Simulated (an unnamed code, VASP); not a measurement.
**Cross-check of SiSe2 between VASP and the unnamed code**

Wanted: the spread between two codes on one cell, functional and k mesh. The cell is taken from a series of runs on this material, whose earlier steps may have relaxed, scaled, displaced or heated it; both programs get it as it stands.

Program: the unnamed code. Level of theory: plane waves, with VASP 6.6.1 beside it; PBE. Results are calculated unless marked as measured.

## Step 1: Set-up

The cell holds 3 atoms: 1 Si and 2 Se. Cell: a = 3.367 Å, b = 3.419 Å, c = 30.460 Å, α = 90.0°, β = 90.0°, γ = 119.5°. Vacuum lies along c.

Coordinates:

```
Si Se
1.0
     3.36720    0.00000    0.00000
    -1.68360    2.97559    0.00000
     0.00000    0.00000   30.46000
Si Se
1 2
Direct
  0.33388 0.66775 0.32830
  0.66639 0.33279 0.38077
  0.66639 0.33279 0.27583
```

## Step 2: VASP: zone-centre phonons, PBE

Second derivatives magnify differences that forces hide, and they need a tight electronic threshold.

Lines of VASP's logs that name or quote its potential files are left out.

Input file INCAR:

```
SYSTEM = SiSe2
PREC = Accurate
ENCUT = 500
EDIFF = 1E-08
NELM = 120
ISMEAR = 1
SIGMA = 0.2
LREAL = .FALSE.
ALGO = Normal
GGA = PE
NBANDS = 14
LORBIT = 11
LWAVE = .FALSE.
LCHARG = .FALSE.
ISIF = 2
IBRION = 8
LASPH = .TRUE.
GGA_COMPAT = .FALSE.
NELMDL = -8
KPAR = 2
```

Input file POSCAR:

```
SiSe2
1.0
    3.3671954286      0.0000000000      0.0000000000
   -1.6835977143      2.9755885516      0.0000000000
    0.0000000000      0.0000000000     30.4600000000
Si Se
1 2
Direct
    0.3338774088      0.6677548175      0.3282994091
    0.6663946290      0.3327892579      0.3807726823
    0.6663946290      0.3327892579      0.2758261359
```

Input file KPOINTS:

```
Automatic mesh
0
Gamma
15 15 1
0 0 0
```

The projector-augmented-wave data sets are Si and Se (PBE family, release 64).

The run is started by

```sh
$ mpirun -np 2 vasp_std
```

Numbers of over 12 decimals in the logs are rounded to 6 here.

Output:

```text
[banner, memory and clock lines left out]
running    2 mpi-ranks, on    1 nodes
 distrk:  each k-point on    1 cores,    2 groups
 distr:  one band on    1 cores,    1 groups

 POSCAR found type information on POSCAR SiSe
 POSCAR found :  2 types and       3 ions
 LDA part: xc-table for (Slater+PW92), standard interpolation
 POSCAR, INCAR and KPOINTS ok, starting setup
 FFT: planning ... GRIDC
 FFT: planning ... GRID_SOFT
 FFT: planning ... GRID
 WAVECAR not read
 entering main loop
       N       E                     dE             d eps       ncg     rms          rms(c)
DAV:   1     0.117900046778E+03    0.11790E+03   -0.45195E+03  1792   0.751E+02
DAV:   2     0.126579568444E+01   -0.11663E+03   -0.10856E+03  3108   0.133E+02
DAV:   3    -0.119920297807E+02   -0.13258E+02   -0.13006E+02  2412   0.587E+01
DAV:   4    -0.123436518398E+02   -0.35162E+00   -0.34828E+00  2384   0.113E+01
DAV:   5    -0.123504771542E+02   -0.68253E-02   -0.68124E-02  2354   0.157E+00
DAV:   6    -0.123507088843E+02   -0.23173E-03   -0.23171E-03  2424   0.298E-01
DAV:   7    -0.123507161026E+02   -0.72183E-05   -0.72185E-05  2530   0.498E-02
DAV:   8    -0.123507164029E+02   -0.30035E-06   -0.30017E-06  2608   0.907E-03    0.569E+00
DAV:   9    -0.122222840897E+02    0.12843E+00   -0.12961E-01  2200   0.197E+00    0.331E+00
DAV:  10    -0.121914989197E+02    0.30785E-01   -0.12260E-01  2374   0.200E+00    0.387E-01
DAV:  11    -0.121911106447E+02    0.38827E-03   -0.11602E-02  2260   0.649E-01    0.272E-01
DAV:  12    -0.121909613889E+02    0.14926E-03   -0.71090E-04  2614   0.172E-01    0.113E-01
DAV:  13    -0.121909548744E+02    0.65145E-05   -0.19100E-04  2636   0.833E-02    0.410E-02
DAV:  14    -0.121909736505E+02   -0.18776E-04   -0.66656E-05  2464   0.460E-02    0.183E-02
[...]
DAV:  21    -0.121911871741E+02   -0.19968E-05   -0.34254E-08  2346   0.575E-04    0.373E-04
DAV:  22    -0.121911893504E+02   -0.21762E-05   -0.46241E-08  2236   0.688E-04    0.182E-04
DAV:  23    -0.121911898018E+02   -0.45143E-06   -0.96400E-10  1898   0.192E-04    0.179E-04
DAV:  24    -0.121911906472E+02   -0.84544E-06   -0.11227E-08  2000   0.302E-04    0.719E-05
DAV:  25    -0.121911907453E+02   -0.98033E-07    0.68999E-10  1760   0.932E-05    0.666E-05
DAV:  26    -0.121911908831E+02   -0.13781E-06    0.23038E-10  1610   0.919E-05    0.210E-05
DAV:  27    -0.121911908986E+02   -0.15515E-07    0.99991E-10  1754   0.403E-05    0.510E-06
DAV:  28    -0.121911909080E+02   -0.94403E-08    0.10821E-09  1526   0.238E-05
   1 F= -.12191191E+02 E0= -.12190120E+02  d E =-.321394E-02
 Linear response reoptimize wavefunctions to high precision
DAV:   1    -0.121911909111E+02   -0.30475E-08    0.11047E-09  1628   0.140E-05
DAV:   2    -0.121911909111E+02    0.33651E-10    0.11216E-09  1808   0.529E-06
DAV:   3    -0.121911909111E+02   -0.30923E-10    0.11184E-09  1496   0.218E-06
 Linear response DOF=           6
 Linear response progress:
  Degree of freedom:   1/  6
       N       E                     dE             d eps       ncg     rms          rms(c)
RMM:   1    -0.156834572780E-01   -0.15683E-01    0.50634E-03  7417   0.794E-01
RMM:   2    -0.141606176578E-01    0.15228E-02   -0.96258E-04  5126   0.187E-01    0.692E-02
RMM:   3    -0.141403845521E-01    0.20233E-04   -0.37410E-05  5066   0.374E-02    0.407E-02
RMM:   4    -0.141386342224E-01    0.17503E-05   -0.21589E-05  5139   0.306E-02    0.443E-03
RMM:   5    -0.141184864203E-01    0.20148E-04   -0.88789E-07  5466   0.590E-03    0.163E-03
RMM:   6    -0.141095654854E-01    0.89209E-05   -0.14187E-07  5613   0.200E-03    0.569E-04
RMM:   7    -0.141101821352E-01   -0.61665E-06   -0.13343E-08  5509   0.710E-04    0.783E-05
RMM:   8    -0.141100596676E-01    0.12247E-06    0.22156E-09  5798   0.126E-04    0.298E-05
RMM:   9    -0.141101774967E-01   -0.11783E-06    0.12837E-09  5649   0.611E-05    0.597E-06
RMM:  10    -0.141101527652E-01    0.24732E-07    0.33845E-09  5919   0.140E-05    0.339E-06
RMM:  11    -0.141101515611E-01    0.12041E-08    0.26030E-09  5562   0.115E-05    0.616E-07
 first order change of Fermi-energy   0.36715E-04
 force on displaced ion       1 direction 1 :  -4.029  -0.001   0.000
 Linear response progress:
  Degree of freedom:   2/  6
       N       E                     dE             d eps       ncg     rms          rms(c)
RMM:   1    -0.160202766915E-01   -0.16020E-01    0.42335E-03  4202   0.799E-01
RMM:   2    -0.143372576800E-01    0.16830E-02   -0.10085E-03  2924   0.191E-01    0.695E-02
RMM:   3    -0.143210920423E-01    0.16166E-04   -0.38873E-05  2875   0.378E-02    0.409E-02
RMM:   4    -0.143218049462E-01   -0.71290E-06   -0.21687E-05  2936   0.304E-02    0.452E-03
RMM:   5    -0.143009542681E-01    0.20851E-04   -0.93970E-07  3141   0.591E-03    0.166E-03
RMM:   6    -0.142916082518E-01    0.93460E-05   -0.13973E-07  3168   0.202E-03    0.578E-04
RMM:   7    -0.142921475103E-01   -0.53926E-06   -0.19367E-08  3144   0.713E-04    0.898E-05
RMM:   8    -0.142920680065E-01    0.79504E-07   -0.10572E-09  3281   0.133E-04    0.316E-05
RMM:   9    -0.142922006629E-01   -0.13266E-06   -0.84121E-11  3191   0.657E-05    0.845E-06
RMM:  10    -0.142921669753E-01    0.33688E-07   -0.37802E-10  3270   0.182E-05    0.536E-06
RMM:  11    -0.142921623003E-01    0.46750E-08   -0.15405E-09  3217   0.241E-05    0.296E-06
 first order change of Fermi-energy  -0.38671E-01
 force on displaced ion       1 direction 2 :   0.000  -3.713   0.000
 Linear response progress:
  Degree of freedom:   3/  6
       N       E                     dE             d eps       ncg     rms          rms(c)
RMM:   1    -0.349946205005E-01   -0.34995E-01    0.79102E-02  4659   0.107E+00
RMM:   2    -0.335135019685E-01    0.14811E-02   -0.21597E-03  2982   0.314E-01    0.125E-01
RMM:   3    -0.332194243748E-01    0.29408E-03   -0.33951E-04  3258   0.740E-02    0.804E-02
RMM:   4    -0.330658054921E-01    0.15362E-03   -0.10676E-04  3021   0.481E-02    0.416E-02
RMM:   5    -0.330092692794E-01    0.56536E-04   -0.36715E-05  3195   0.318E-02    0.857E-03
RMM:   6    -0.330251983750E-01   -0.15929E-04   -0.13380E-06  3192   0.678E-03    0.378E-03
RMM:   7    -0.330400220155E-01   -0.14824E-04    0.45287E-07  3202   0.386E-03    0.483E-04
RMM:   8    -0.330392531909E-01    0.76882E-06    0.13504E-07  3273   0.888E-04    0.353E-04
RMM:   9    -0.330389146274E-01    0.33856E-06   -0.32221E-08  3336   0.749E-04    0.924E-05
RMM:  10    -0.330390269345E-01   -0.11231E-06   -0.63597E-09  3272   0.263E-04    0.625E-05
RMM:  11    -0.330391129159E-01   -0.85981E-07   -0.88019E-09  3332   0.313E-04    0.318E-05
RMM:  12    -0.330389980261E-01    0.11489E-06   -0.22837E-08  3432   0.112E-04    0.145E-05
RMM:  13    -0.330390077868E-01   -0.97607E-08   -0.27403E-08  3435   0.641E-05    0.134E-05
 first order change of Fermi-energy  -0.19867E-05
 force on displaced ion       1 direction 3 :   0.000   0.000 -10.827
 Linear response progress:
  Degree of freedom:   4/  6
       N       E                     dE             d eps       ncg     rms          rms(c)
RMM:   1    -0.727446699491E-01   -0.72745E-01    0.47124E-02  7423   0.156E+00
RMM:   2    -0.727311319189E-01    0.13538E-04   -0.24286E-03  5055   0.293E-01    0.944E-02
RMM:   3    -0.730010593846E-01   -0.26993E-03   -0.11250E-04  5198   0.601E-02    0.529E-02
RMM:   4    -0.734391632788E-01   -0.43810E-03   -0.59493E-05  5270   0.429E-02    0.675E-03
RMM:   5    -0.734194293987E-01    0.19734E-04   -0.26159E-06  5566   0.916E-03    0.239E-03
RMM:   6    -0.734183614718E-01    0.10679E-05   -0.84779E-08  5786   0.188E-03    0.108E-03
RMM:   7    -0.734260985106E-01   -0.77370E-05   -0.25195E-08  5362   0.863E-04    0.228E-04
RMM:   8    -0.734275321557E-01   -0.14336E-05    0.48285E-09  5822   0.271E-04    0.645E-05
RMM:   9    -0.734276780237E-01   -0.14587E-06    0.26667E-08  5812   0.814E-05    0.288E-05
RMM:  10    -0.734275918138E-01    0.86210E-07    0.12210E-08  5622   0.622E-05    0.910E-06
RMM:  11    -0.734276800246E-01   -0.88211E-07    0.58160E-09  6016   0.194E-05    0.368E-06
RMM:  12    -0.734277055030E-01   -0.25478E-07    0.19906E-09  5386   0.148E-05    0.453E-07
RMM:  13    -0.734277047476E-01    0.75534E-09    0.34727E-09  4660   0.901E-06    0.231E-07
 first order change of Fermi-energy  -0.10610E-03
 force on displaced ion       2 direction 1 :   0.373  -0.001   0.000
 Linear response progress:
  Degree of freedom:   5/  6
       N       E                     dE             d eps       ncg     rms          rms(c)
RMM:   1    -0.734596192386E-01   -0.73460E-01    0.47958E-02  4189   0.157E+00
RMM:   2    -0.733797217924E-01    0.79897E-04   -0.24959E-03  2863   0.297E-01    0.960E-02
RMM:   3    -0.736486976753E-01   -0.26898E-03   -0.11760E-04  2957   0.612E-02    0.536E-02
RMM:   4    -0.740855257099E-01   -0.43683E-03   -0.62413E-05  3009   0.433E-02    0.725E-03
RMM:   5    -0.740781959533E-01    0.73298E-05   -0.24890E-06  3205   0.832E-03    0.422E-03
RMM:   6    -0.740670637304E-01    0.11132E-04   -0.50274E-07  3116   0.372E-03    0.134E-03
RMM:   7    -0.740737193956E-01   -0.66557E-05    0.48464E-09  3279   0.104E-03    0.354E-04
RMM:   8    -0.740775283722E-01   -0.38090E-05   -0.45132E-09  3029   0.431E-04    0.838E-05
RMM:   9    -0.740778564447E-01   -0.32807E-06    0.75689E-10  3284   0.159E-04    0.330E-05
RMM:  10    -0.740777744709E-01    0.81974E-07    0.34729E-09  3323   0.579E-05    0.778E-06
RMM:  11    -0.740778768198E-01   -0.10235E-06    0.62390E-09  3358   0.240E-05    0.468E-06
RMM:  12    -0.740778830981E-01   -0.62783E-08    0.13206E-08  3317   0.228E-05    0.232E-06
 first order change of Fermi-energy   0.19116E-01
 force on displaced ion       2 direction 2 :  -0.000   0.542   0.069
 Linear response progress:
  Degree of freedom:   6/  6
       N       E                     dE             d eps       ncg     rms          rms(c)
RMM:   1    -0.127227389553E+00   -0.12723E+00    0.60808E-02  3984   0.159E+00
RMM:   2    -0.124885470824E+00    0.23419E-02   -0.32484E-03  2911   0.339E-01    0.114E-01
RMM:   3    -0.124768820927E+00    0.11665E-03   -0.21666E-04  3187   0.772E-02    0.630E-02
RMM:   4    -0.124743291286E+00    0.25530E-04   -0.75876E-05  3104   0.393E-02    0.357E-02
RMM:   5    -0.124772776209E+00   -0.29485E-04   -0.19237E-05  3184   0.231E-02    0.768E-03
RMM:   6    -0.124786388242E+00   -0.13612E-04   -0.65913E-07  3225   0.460E-03    0.231E-03
RMM:   7    -0.124788756126E+00   -0.23679E-05   -0.19776E-07  3239   0.218E-03    0.661E-04
RMM:   8    -0.124790610633E+00   -0.18545E-05   -0.39465E-08  3250   0.903E-04    0.328E-04
RMM:   9    -0.124793571388E+00   -0.29608E-05   -0.56290E-08  3374   0.810E-04    0.176E-04
RMM:  10    -0.124796350478E+00   -0.27791E-05   -0.95103E-08  3295   0.791E-04    0.867E-05
RMM:  11    -0.124797086662E+00   -0.73618E-06   -0.23449E-09  3454   0.355E-04    0.549E-05
RMM:  12    -0.124797350493E+00   -0.26383E-06    0.55464E-08  3508   0.236E-04    0.268E-05
RMM:  13    -0.124797363286E+00   -0.12793E-07    0.89637E-08  3494   0.160E-04    0.123E-05
RMM:  14    -0.124797403581E+00   -0.40295E-07    0.84808E-08  3511   0.837E-05    0.855E-06
RMM:  15    -0.124797466508E+00   -0.62927E-07    0.56258E-08  3536   0.765E-05    0.358E-06
RMM:  16    -0.124797474030E+00   -0.75222E-08    0.11141E-07  3341   0.292E-05    0.270E-06
RMM:  17    -0.124797477923E+00   -0.38922E-08   -0.12633E-08  3324   0.305E-05    0.138E-06
 first order change of Fermi-energy  -0.17707E+00
 force on displaced ion       2 direction 3 :  -0.000   0.065  -9.074
 Linear response finished
```

From OUTCAR (step 2):

```text
ion  position               nearest neighbor table
   1  0.334  0.668  0.328-   2 2.53   3 2.53   2 2.53   3 2.53   2 2.54   3 2.54
   2  0.666  0.333  0.381-   1 2.53   1 2.53   1 2.54
   3  0.666  0.333  0.276-   1 2.53   1 2.53   1 2.54

  LATTYP: Found a base centered orthorhombic cell.
 ALAT       =     3.3671954286
 B/A-ratio  =     1.7673987832
 C/A-ratio  =     9.0461039895

 Subroutine GETGRP returns: Found  4 space group operations
 (whereof  2 operations were pure point group operations)

The static configuration has the point symmetry C_1h.
 The point group associated with its full space group is C_2v.

 Found     64 irreducible k-points:

   k-points           NKPTS =     64   k-points in BZ     NKDIM =     64   number of bands    NBANDS=     14

   dimension x,y,z NGX =    28 NGY =   28 NGZ =  224
   dimension x,y,z NGXF=    56 NGYF=   56 NGZF=  448

   ENCUT  =  500.0 eV  36.75 Ry    6.06 a.u.   6.14  6.23 55.54*2*pi/ulx,y,z

   NELECT =      16.0000    total number of electrons

 k-points in reciprocal lattice and weights: Automatic mesh
   0.00000000  0.00000000  0.00000000       0.004
   0.06666667  0.00000000  0.00000000       0.018
   0.13333333  0.00000000  0.00000000       0.018
   0.20000000  0.00000000  0.00000000       0.018
   0.26666667  0.00000000  0.00000000       0.018
   0.33333333  0.00000000  0.00000000       0.018
   0.40000000  0.00000000  0.00000000       0.018
   0.46666667  0.00000000  0.00000000       0.018
   0.00000000  0.06666667  0.00000000       0.009
[...]
0.00000000  0.46666667  0.00000000       0.009
   0.06666667  0.46666667  0.00000000       0.009

 average (electrostatic) potential at core
       1 -93.7250       2 -61.4512       3 -61.4512

  Total        1.1559158      0.3116510      0.0629919      0.0000000      0.0000000      0.0000000
  in kB        6.0682808      1.6360930      0.3306923      0.0000000      0.0000000      0.0000000
  external PRESSURE =       2.6783554 kB  Pullay stress =       0.0000000 kB

  energy-cutoff  :      500.00
  volume of cell :      305.19
      direct lattice vectors                 reciprocal lattice vectors
     3.367195429  0.000000000  0.000000000     0.296983059  0.168033984  0.000000000
    -1.683597714  2.975588552  0.000000000     0.000000000  0.336067969  0.000000000
     0.000000000  0.000000000 30.460000000     0.000000000  0.000000000  0.032829941

 POSITION                                       TOTAL-FORCE (eV/Angst)
 -----------------------------------------------------------------------------------
      0.00000      1.98696     10.00000        -0.000000      0.000868      0.000000
      1.68360      0.99024     11.59834         0.000000     -0.000434      0.021282
      1.68360      0.99024      8.40166         0.000000     -0.000434     -0.021282
 -----------------------------------------------------------------------------------
    total drift:                                0.000000     -0.000060     -0.000001

 Eigenvectors and eigenvalues of the dynamical matrix
 ----------------------------------------------------

   1 f  =   10.534267 THz    66.188754 2PiTHz  351.385335 cm-1    43.566209 meV
             X         Y         Z           dx          dy          dz
      0.000000  1.986964 10.000000    -0.000000    0.000000    0.921434
      1.683598  0.990244 11.598336     0.000000    0.000927   -0.274734
      1.683598  0.990244  8.401664     0.000000   -0.000927   -0.274734

   2 f  =    6.426397 THz    40.378242 2PiTHz  214.361525 cm-1    26.577430 meV
             X         Y         Z           dx          dy          dz
      0.000000  1.986964 10.000000    -0.921425   -0.000000   -0.000000
      1.683598  0.990244 11.598336     0.274750    0.000000   -0.000000
      1.683598  0.990244  8.401664     0.274750    0.000000    0.000000

   3 f  =    6.313785 THz    39.670684 2PiTHz  210.605212 cm-1    26.111707 meV
             X         Y         Z           dx          dy          dz
      0.000000  1.986964 10.000000     0.000000   -0.408832    0.000000
      1.683598  0.990244 11.598336    -0.000000    0.122101   -0.633656
      1.683598  0.990244  8.401664    -0.000000    0.122101    0.633656

   4 f  =    6.133204 THz    38.536059 2PiTHz  204.581672 cm-1    25.364883 meV
             X         Y         Z           dx          dy          dz
      0.000000  1.986964 10.000000     0.000000   -0.825720   -0.000000
      1.683598  0.990244 11.598336    -0.000000    0.246197    0.313816
      1.683598  0.990244  8.401664    -0.000000    0.246197   -0.313816

   5 f/i=    0.000134 THz     0.000840 2PiTHz    0.004461 cm-1     0.000553 meV
             X         Y         Z           dx          dy          dz
      0.000000  1.986964 10.000000     0.388556    0.000000   -0.000000
      1.683598  0.990244 11.598336     0.651546    0.000000   -0.000000
      1.683598  0.990244  8.401664     0.651546    0.000000   -0.000000

   6 f/i=    0.000443 THz     0.002786 2PiTHz    0.014790 cm-1     0.001834 meV
             X         Y         Z           dx          dy          dz
      0.000000  1.986964 10.000000    -0.000000    0.000000   -0.388533
      1.683598  0.990244 11.598336    -0.000000   -0.000043   -0.651553
      1.683598  0.990244  8.401664    -0.000000    0.000043   -0.651553

   7 f/i=    0.001568 THz     0.009850 2PiTHz    0.052294 cm-1     0.006484 meV
             X         Y         Z           dx          dy          dz
      0.000000  1.986964 10.000000    -0.000000    0.388643    0.000000
      1.683598  0.990244 11.598336    -0.000000    0.651520    0.000168
      1.683598  0.990244  8.401664    -0.000000    0.651520   -0.000168

   8 f/i=    2.923451 THz    18.368586 2PiTHz   97.515840 cm-1    12.090418 meV
             X         Y         Z           dx          dy          dz
      0.000000  1.986964 10.000000     0.000000   -0.000000   -0.000000
      1.683598  0.990244 11.598336     0.707107    0.000000   -0.000000
      1.683598  0.990244  8.401664    -0.707107   -0.000000   -0.000000

   9 f/i=    3.017072 THz    18.956825 2PiTHz  100.638703 cm-1    12.477603 meV
             X         Y         Z           dx          dy          dz
      0.000000  1.986964 10.000000    -0.000000   -0.000000   -0.001231
      1.683598  0.990244 11.598336    -0.000000    0.707106    0.000321
      1.683598  0.990244  8.401664     0.000000   -0.707106    0.000321

 ELASTIC MODULI CONTR FROM IONIC RELAXATION (kBar)
 Direction    XX          YY          ZZ          XY          YZ          ZX
 --------------------------------------------------------------------------------
 XX         -15.8479    -12.6377    -69.3266     -0.0000     -0.0000     -0.0000
 YY         -12.6377    -12.9224    -65.6603      0.0000     -0.0000      0.0000
 ZZ         -69.3266    -65.6603   -341.1213      0.0000     -0.0000      0.0000
 XY          -0.0000      0.0000      0.0000     -0.1455     -0.0000      0.0000
 YZ          -0.0000     -0.0000     -0.0000     -0.0000     -0.0010     -0.0000
 ZX          -0.0000      0.0000      0.0000      0.0000     -0.0000      0.0000
 --------------------------------------------------------------------------------
```

(Continued in part 2 of 2.)

[Lines on the potential files, build, host, timing and source positions are cut from VASP's logs without a mark.]

[Logs are printed without paths, hosts, clocks, repeated set-up lines and the standing remarks that a program may print on its own settings, such as how far it seeks lower states.]

[Hosts, paths, dates, database ids (printed as entryN), source tags and the programs' standing remarks are cut or masked in the printed files.]

[VASP runs that did not converge can be left out without a line of their own.]
